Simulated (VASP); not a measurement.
Calculation: PBEsol GGA, VASP's PBE PAW potentials (set 64) (plane waves; VASP).

A VASP calculation is set up with these files.

### KPOINTS
```
k-points along high-symmetry lines
15
Line-mode
Reciprocal
  0.000000   0.000000   0.000000 ! GAMMA
  0.000000   0.500000   0.000000 ! X

  0.000000   0.500000   0.000000 ! X
  0.500000   0.500000   0.000000 ! M

  0.500000   0.500000   0.000000 ! M
  0.000000   0.000000   0.000000 ! GAMMA

  0.000000   0.000000   0.000000 ! GAMMA
  0.500000   0.500000   0.500000 ! R

  0.500000   0.500000   0.500000 ! R
  0.000000   0.500000   0.000000 ! X

  0.500000   0.500000   0.500000 ! R
  0.500000   0.500000   0.000000 ! M
```

**INCAR**
```
SYSTEM  =  SrTe
PREC  =  Accurate; ENCUT  =  400; LREAL  =  .False.
LASPH  =  .True.; ICHARG  =  11
EDIFF  =  1E-7; NELM  =  100; ALGO  =  Normal
LMAXMIX  =  4
ISMEAR  =  0; SIGMA  =  0.05
GGA  =  PS
LWAVE  =  .False.; LCHARG  =  .False.; LORBIT  =  11
```

**POSCAR**
```
SrTe
1
    4.0232869643     0.0000000000     0.0000000000
    0.0000000000     4.0232869643     0.0000000000
    0.0000000000     0.0000000000     4.0232869643
Sr Te
1 1
Direct
  0.0000000000   0.0000000000   0.0000000000
  0.5000000000   0.5000000000   0.5000000000
```

POTCAR, in this order: Sr_sv Te (PBE.64 set). Program: vasp_std. Read from the step before: CHGCAR.

What VASP printed:

File OSZICAR:
```
       N       E                     dE             d eps       ncg     rms          rms(c)
DAV:   1     0.581589817573E+02    0.58159E+02   -0.62388E+03  2160   0.958E+02
DAV:   2    -0.443551956423E+01   -0.62595E+02   -0.58852E+02  2580   0.186E+02
DAV:   3    -0.774216879491E+01   -0.33066E+01   -0.32377E+01  3008   0.381E+01
DAV:   4    -0.787266520278E+01   -0.13050E+00   -0.13038E+00  3072   0.733E+00
DAV:   5    -0.787479261756E+01   -0.21274E-02   -0.21272E-02  3000   0.931E-01
DAV:   6    -0.787484154752E+01   -0.48930E-04   -0.48928E-04  3068   0.114E-01
DAV:   7    -0.787484196151E+01   -0.41398E-06   -0.41404E-06  3000   0.127E-02
DAV:   8    -0.787484196871E+01   -0.72027E-08   -0.68457E-08  2168   0.143E-03
   1 F= -.78748420E+01 E0= -.78748418E+01  d E =-.410361E-06
```

File OUTCAR:
```
 val. band max:        4.8279147972   @ k =   0.5000   0.5000   0.0000

 cond. band min:       5.1186348108   @ k =   0.5000   0.5000   0.0000



 k-point     1 :       0.0000    0.0000    0.0000
  band No.  band energies     occupation
      1     -31.0283      2.00000
      2     -12.9761      2.00000
      3     -12.9761      2.00000
      4     -12.9761      2.00000
      5      -6.4793      2.00000
      6       4.0651      2.00000
      7       4.0651      2.00000
      8       4.0651      2.00000
      9       5.5226      0.00000
     10       5.5226      0.00000
     11       6.6213      0.00000
     12       9.5155      0.00000

 k-point     2 :       0.0000    0.0357    0.0000
  band No.  band energies     occupation
      1     -31.0281      2.00000
      2     -12.9793      2.00000
      3     -12.9758      2.00000
      4     -12.9758      2.00000
      5      -6.4709      2.00000
      6       3.9356      2.00000
      7       4.0617      2.00000
      8       4.0617      2.00000
      9       5.5311      0.00000
     10       5.6052      0.00000
     11       6.6986      0.00000
     12       9.5190      0.00000

 k-point     3 :       0.0000    0.0714    0.0000
  band No.  band energies     occupation
      1     -31.0277      2.00000
      2     -12.9889      2.00000
      3     -12.9749      2.00000
      4     -12.9749      2.00000
      5      -6.4460      2.00000
      6       3.6257      2.00000
      7       4.0516      2.00000
      8       4.0516      2.00000
      9       5.5565      0.00000
     10       5.7825      0.00000
     11       6.9213      0.00000
     12       9.5302      0.00000

 k-point     4 :       0.0000    0.1071    0.0000
  band No.  band energies     occupation
      1     -31.0270      2.00000
      2     -13.0043      2.00000
      3     -12.9734      2.00000
      4     -12.9734      2.00000
      5      -6.4055      2.00000
      6       3.2395      2.00000
      7       4.0352      2.00000
...
```

The density is held fixed in this step, so its total energy and stress have no physical meaning. Unless said otherwise, spin-orbit coupling is left out, though it shifts the bands of the heavy elements here.

The structure was generated: SrTe was put into the CsCl type type (Pm-3m), which need not be its known phase. It was relaxed first, which changed the volume by -20 %.
